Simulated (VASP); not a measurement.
Here is the system:

```
CELL_PARAMETERS angstrom
      0.00000     3.20223     3.20223
      3.20223     0.00000     3.20223
      3.20223     3.20223     0.00000
ATOMIC_POSITIONS crystal
  Sn 0.00000 0.00000 0.00000
  Te 0.53123 0.46877 0.46877
```

Calculation: PBE GGA, VASP's PBE PAW potentials (set 64) (plane waves; VASP 6.6.1). Numerical set-up: 480 eV cut-off, 8×8×8 Γ-centred mesh, Gaussian smearing of 0.050 eV, potentials Sn_d Te.

Unless said otherwise, spin-orbit coupling is left out, though it shifts the bands of the heavy elements here.

What does the run give for the energy per atom (σ→0), largest force, band gap (on the k-mesh) with the smallest direct gap where there is one?

| Quantity | Result |
|---|---|
| band gap (on the k-mesh) | 0.52 eV |
| smallest direct gap (on the k-mesh) | 0.52 eV |
| energy per atom (σ→0) | -364.9 kJ/mol of atoms |
| largest force | 0.094 eV/Å |

The absolute energy has meaning only against runs of the same code, potentials and settings.

The compound is SnTe in the rock salt structure, which distorts at low temperature. This cell was strained or had an atom moved on purpose.
